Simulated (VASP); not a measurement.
Consider the following.

```
CELL_PARAMETERS angstrom
      1.90140    -3.29332     0.00951
      1.90140     3.29332     0.00951
      0.03363     0.00000     6.72561
ATOMIC_POSITIONS crystal
  Zr 0.00000 0.00000 0.00000
  Se 0.33333 0.66667 0.23507
  Se 0.66667 0.33333 0.76493
```

The numbers are results of PBE GGA, VASP's PBE PAW potentials (set 64) (plane waves; VASP 6.6.1), not measurements. Settings: 480 eV cut-off, 8×8×4 Γ-centred mesh, Gaussian smearing of 0.050 eV, potentials Zr_sv Se.

Without a dispersion term in the relaxation, distances and binding between the weakly bound layers, chains or molecules are unreliable, and so is what depends on them.

Question: What does the run give for the energy per atom (σ→0)?

Answer: 
```json
{
  "energy per atom (σ→0)": "-6.533 eV/atom"
}
```

Only differences to runs with the same potentials and settings are physical.

The compound is ZrSe2 in the 1T layered structure. This cell was strained or had an atom moved on purpose.
